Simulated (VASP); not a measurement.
# AgC (Fm-3m) in VASP: notebook, part 2 of 2

VASP 6.6.1. The steps go on from the part before.

**4. Single point, LDA**

This run uses another cell than the first one, of 11.55 Å³/atom.

File INCAR:

```
SYSTEM = AgC
PREC = Accurate ; ENCUT = 520
EDIFF = 1E-6 ; ISMEAR = 0
SIGMA = 0.1 ; LREAL = .False.
LASPH = .True. ; NELM = 60
ALGO = Normal ; ISIF = 2
LWAVE = .False. ; LCHARG = .False.
NBANDS = 14
```

File KPOINTS:

```
Automatic mesh
0
Gamma
  14 14 14
  0 0 0
```

File POSCAR:

```
AgC
1.0
   -2.2606784127      0.0000000000      2.2606784127
    0.0000000000      2.2606784127      2.2606784127
   -2.2606784127      2.2606784127      0.0000000000
Ag C
1 1
Direct
    0.0000000000      0.0000000000      0.0000000000
    0.5000000000      0.5000000000      0.5000000000
```

Potentials or basis: VASP PAW LDA potentials, release 64 (Ag, C).

Run with:

```
$ cat potpaw_LDA.64/Ag/POTCAR potpaw_LDA.64/C/POTCAR > POTCAR
$ mpirun -np 1 vasp_std > vasp.out
```

OUTCAR:

```text
SYSTEM = AgC
   PREC = Accurate
   ENCUT = 520
   EDIFF = 1E-6
   ISMEAR = 0
   LREAL = .False.
   LASPH = .True.
   NELM = 60
   ISIF = 2

 ion  position               nearest neighbor table
   1  0.000  0.000  0.000-   2 2.26   2 2.26   2 2.26   2 2.26   2 2.26   2 2.26
   2  0.500  0.500  0.500-   1 2.26   1 2.26   1 2.26   1 2.26   1 2.26   1 2.26

  LATTYP: Found a face centered cubic cell.
 ALAT       =     4.5213568254

  Lattice vectors:

 A1 = (  -2.2606784127,   0.0000000000,   2.2606784127)
 A2 = (   0.0000000000,   2.2606784127,   2.2606784127)
 A3 = (  -2.2606784127,   2.2606784127,   0.0000000000)

Analysis of symmetry for initial positions (statically):
=====================================================================
 Subroutine PRICEL returns:
 Original cell was already a primitive cell.

 Routine SETGRP: Setting up the symmetry group for a
 face centered cubic supercell.

 Subroutine GETGRP returns: Found 48 space group operations
 (whereof 48 operations were pure point group operations)
 out of a pool of 48 trial point group operations.

The static configuration has the point symmetry O_h .

Analysis of symmetry for dynamics (positions and initial velocities):
=====================================================================
 Subroutine PRICEL returns:
 Original cell was already a primitive cell.

 Routine SETGRP: Setting up the symmetry group for a
 face centered cubic supercell.

 Subroutine GETGRP returns: Found 48 space group operations
 (whereof 48 operations were pure point group operations)
 out of a pool of 48 trial point group operations.

The dynamic configuration has the point symmetry O_h .

 Subroutine INISYM returns: Found 48 space group operations
 (whereof 48 operations are pure point group operations),
 and found     1 'primitive' translations

----------------------------------------------------------------------------------------

                                     Primitive cell

  volume of cell :      23.1071

  direct lattice vectors                    reciprocal lattice vectors
    -2.260678413  0.000000000  2.260678413    -0.221172546 -0.221172546  0.221172546
     0.000000000  2.260678413  2.260678413     0.221172546  0.221172546  0.221172546
    -2.260678413  2.260678413  0.000000000    -0.221172546  0.221172546 -0.221172546

  length of vectors
     3.197082071  3.197082071  3.197082071     0.383082087  0.383082087  0.383082087

  position of ions in fractional coordinates (direct lattice)
     0.000000000  0.000000000  0.000000000
     0.500000000  0.500000000  0.500000000

  ion indices of the primitive-cell ions
   primitive index   ion index
                 1           1
                 2           2

----------------------------------------------------------------------------------------

 KPOINTS: Automatic mesh

Automatic generation of k-mesh.
 Grid dimensions read from file:
 generate k-points for:   14   14   14

 Generating k-lattice:

  Cartesian coordinates                     Fractional coordinates (reciprocal lattice)
    -0.015798039 -0.015798039  0.015798039     0.071428571  0.000000000  0.000000000
     0.015798039  0.015798039  0.015798039     0.000000000  0.071428571  0.000000000
    -0.015798039  0.015798039 -0.015798039     0.000000000  0.000000000  0.071428571

  Length of vectors
     0.027363006  0.027363006  0.027363006

  Shift w.r.t. Gamma in fractional coordinates (k-lattice)
     0.000000000  0.000000000  0.000000000

[... 36 lines left out ...]
   dimension x,y,z NGXF=    48 NGYF=   48 NGZF=   48
   ions per type =               1   1
   NGX,Y,Z   is equivalent  to a cutoff of  12.48, 12.48, 12.48 a.u.
   NGXF,Y,Z  is equivalent  to a cutoff of  24.96, 24.96, 24.96 a.u.
 SYSTEM =  AgC
   PREC   = accura    normal or accurate (medium, high low for compatibility)
   ISTART =      0    job   : 0-new  1-cont  2-samecut
   ICHARG =      2    charge: 1-file 2-atom 10-const
   ISPIN  =      1    spin polarized calculation?
   LNONCOLLINEAR =      F non collinear calculations
   LSORBIT =      F    spin-orbit coupling
   LASPH  =      T    aspherical Exc in radial PAW
   ENCUT  =  520.0 eV  38.22 Ry    6.18 a.u.   5.94  5.94  5.94*2*pi/ulx,y,z
   NELM   =     60;   NELMIN=  2; NELMDL= -5     # of ELM steps
   EDIFF  = 0.1E-05   stopping-criterion for ELM
   LREAL  =      F    real-space projection
   EDIFFG = 0.1E-04   stopping-criterion for IOM
   NSW    =      0    number of steps for IOM
   IBRION =     -1    ionic relax: 0-MD 1-quasi-New 2-CG
   NFREE  =      0    steps in history (QN), initial steepest desc. (CG)
   ISIF   =      2    stress and relaxation
   ISYM   =      2    0-nonsym 1-usesym 2-fastsym
   POTIM  = 0.5000    time-step for ionic-motion
   TEBEG  =    0.0;   TEEND  =   0.0 temperature during run
   PSTRESS=    0.0 pullay stress
   NELECT =      15.0000    total number of electrons
   NUPDOWN=      -1.0000    fix difference up-down
   EMIN   =  10.00;   EMAX   =-10.00  energy-range for DOS
   EFERMI =   0.00;   METHOD = LEGACY
   ISMEAR =     0;   SIGMA  =   0.10  broadening in eV -4-tet -1-fermi 0-gaus
   EFERMI_NEDOS =   21; number of points for ismear=-14 and -15
   IALGO  =     38    algorithm
   IMIX   =      4    mixing-type and parameters
     AMIX     =   0.40;   BMIX     =  1.00
     AMIX_MAG =   1.60;   BMIX_MAG =  1.00
  volume/ion in A,a.u.               =      11.55        77.97
  Fermi-wavevector in a.u.,A,eV,Ry     =   1.417500  2.678687 27.338279  2.009307
  Thomas-Fermi vector in A             =   2.538724
   LORBIT       =      0    0 simple, 1 ext, 2 COOP (PROOUT), +10 PAW based schemes
   GGA     = CA    functional components
   LHFCALC =     F    Hartree Fock is set to
   AEXX    =    0.0000 exact exchange contribution
   IVDW    =     0    specifies the selected vdW correction
   LEPSILON=     F    determine dielectric tensor
   LRPA    =     F    only Hartree local field effects (RPA)
 non-spin polarized calculation
 Gauss-broadening in eV      SIGMA  =   0.10
  energy-cutoff  :      520.00
  volume of cell :       23.11
 maximum number of plane-waves:       636
   NGX = 11   NGY = 11   NGZ = 11

 number of electron      14.9999994 magnetization

 Free energy of the ion-electron system (eV)
  ---------------------------------------------------
  ext. energy  EPLUGINS =         0.00000000
  ---------------------------------------------------
  free energy    TOTEN  =        -9.54579301 eV

  energy without entropy =       -9.54175832  energy(sigma->0) =       -9.54377566

 E-fermi :   8.5011     XC(G=0): -12.8934

 val. band max:        8.4637198510   @ k =  -0.2857   0.2143   0.0000
 cond. band min:       8.5095639214   @ k =   0.1429   0.0714   0.0000
 fundamental gap:      0.0458440704
 Fermi energy:         8.5010824522

 k-point     1 :       0.0000    0.0000    0.0000
  band No.  band energies     occupation
      1      -4.6882      2.00000
      2       3.1072      2.00000
      3       3.1072      2.00000
      4       3.1072      2.00000
      5       3.3975      2.00000
      6       3.3975      2.00000
      7       8.9831      0.00000
      8       8.9831      0.00000
      9       8.9831      0.00000
     10      15.2027      0.00000
     11      21.9492      0.00000
     12      25.7725      0.00000
     13      25.7725      0.00000
     14      25.7725      0.00000
[... 377 lines left out ...]
      1      -3.4296      2.00000
      2       1.9541      2.00000
      3       2.5915      2.00000
      4       2.8701      2.00000
      5       3.4849      2.00000
      6       3.8064      2.00000
      7       7.6045      2.00000
      8       9.3443      0.00000
      9      10.4245      0.00000
     10      17.3427      0.00000
     11      19.8120      0.00000
     12      21.0197      0.00000
     13      23.0631      0.00000
     14      25.2910      0.00000

 [... further k-points ...]

------------------------ aborting loop because EDIFF is reached ----------------------------------------

  FORCE on cell =-STRESS in cart. coord.  units (eV):
  Direction    XX          YY          ZZ          XY          YZ          ZX
  --------------------------------------------------------------------------------------
  -------------------------------------------------------------------------------------
  Total        0.0421703      0.0421703      0.0421703     -0.0000000     -0.0000000      0.0000000
  in kB        2.9239549      2.9239549      2.9239549     -0.0000000     -0.0000000      0.0000000
  external PRESSURE =       2.9239549 kB  Pullay stress =       0.0000000 kB

 VOLUME and BASIS-vectors are now :
 -----------------------------------------------------------------------------
  energy-cutoff  :      520.00
  volume of cell :       23.11
      direct lattice vectors                 reciprocal lattice vectors
    -2.260678413  0.000000000  2.260678413    -0.221172546 -0.221172546  0.221172546
     0.000000000  2.260678413  2.260678413     0.221172546  0.221172546  0.221172546
    -2.260678413  2.260678413  0.000000000    -0.221172546  0.221172546 -0.221172546

 POSITION                                       TOTAL-FORCE (eV/Angst)
 -----------------------------------------------------------------------------------
      0.00000      0.00000      0.00000         0.000000      0.000000      0.000000
     -2.26068      2.26068      2.26068         0.000000      0.000000      0.000000
 -----------------------------------------------------------------------------------
    total drift:                                0.000000      0.000000     -0.000000

  FREE ENERGIE OF THE ION-ELECTRON SYSTEM (eV)
  ---------------------------------------------------
  free  energy   TOTEN  =        -9.5457930076 eV

  energy  without entropy=       -9.5417583209  energy(sigma->0) =       -9.54377566
```

OSZICAR:

```text
N       E                     dE             d eps       ncg     rms          rms(c)
DAV:   1     0.640275064163E+02    0.64028E+02   -0.71601E+03  2984   0.976E+02
DAV:   2    -0.998183980823E+01   -0.74009E+02   -0.68483E+02  3656   0.221E+02
DAV:   3    -0.118270020503E+02   -0.18452E+01   -0.18325E+01  3176   0.352E+01
DAV:   4    -0.118335848462E+02   -0.65828E-02   -0.65825E-02  3506   0.247E+00
DAV:   5    -0.118336292931E+02   -0.44447E-04   -0.44446E-04  3224   0.191E-01    0.149E+01
DAV:   6    -0.103360058747E+02    0.14976E+01   -0.15498E+01  2950   0.468E+01    0.153E+01
DAV:   7    -0.958559118809E+01    0.75041E+00   -0.18177E+00  2912   0.171E+01    0.611E+00
DAV:   8    -0.955837279565E+01    0.27218E-01   -0.24063E-01  2972   0.532E+00    0.147E+00
DAV:   9    -0.954669250856E+01    0.11680E-01   -0.34908E-02  3044   0.204E+00    0.326E-01
DAV:  10    -0.954584032516E+01    0.85218E-03   -0.25764E-03  3062   0.419E-01    0.970E-02
DAV:  11    -0.954579586193E+01    0.44463E-04   -0.39166E-04  3362   0.196E-01    0.311E-02
DAV:  12    -0.954579426192E+01    0.16000E-05   -0.17988E-05  3020   0.427E-02    0.140E-02
DAV:  13    -0.954579319954E+01    0.10624E-05   -0.20688E-06  3026   0.122E-02    0.408E-03
DAV:  14    -0.954579300764E+01    0.19190E-06   -0.47923E-07  1504   0.802E-03
   1 F= -.95457930E+01 E0= -.95437757E+01  d E =-.403469E-02
```

stdout:

```text
POSCAR found type information on POSCAR AgC
 POSCAR found :  2 types and       2 ions
 scaLAPACK will be used
 LDA part: xc-table for (Slater(with rela. corr.)+CA(PZ))
 , standard interpolation
 POSCAR, INCAR and KPOINTS ok, starting setup
 FFT: planning ... GRIDC
 FFT: planning ... GRID_SOFT
 FFT: planning ... GRID
 WAVECAR not read
 entering main loop
```

Run time: 21 s. Hardware: 1 thread of Intel Xeon 8259CL, shared host; peak memory 0.15 GiB.

What came out:

```
Free energy            : -9.5458 eV
Pressure               : 0.3 GPa
Band gap on the k mesh : zero (an odd number of electrons rules out a gap without spin polarisation)
```

Caveat: an odd number of electrons without spin polarisation forces a metal; a magnetic or distorted state may lie lower.

**5. The runs side by side**

```tsv
task	cell	k mesh	cutoff (eV)	gap on the mesh (eV)	pressure (GPa)
single point	a = 3.201 Å, angles 60.0°, 2 atoms	8 × 8 × 8	520	none	0.1
relaxation of cell and atoms	relaxed from a = 3.559 Å, angles 60.0°, 2 atoms	8 × 8 × 8	600	none	0.2
single point	a = 3.197 Å, angles 60.0°, 2 atoms	14 × 14 × 14	520	none	0.3
```

Alike in all rows: level LDA; potentials or basis VASP PAW LDA potentials, release 64 (Ag, C); no spin polarisation; smearing gaussian 0.1 eV.

Caveats: an odd number of electrons without spin polarisation forces a metal; a magnetic or distorted state may lie lower; the volume moved by over 15 % at a fixed basis, so the end points are rough (at least some runs).

Total energies depend on the potentials used, so only differences within one code and one set of settings carry meaning.

The gap in the log of VASP goes by the Fermi energy; the results here count the filled bands.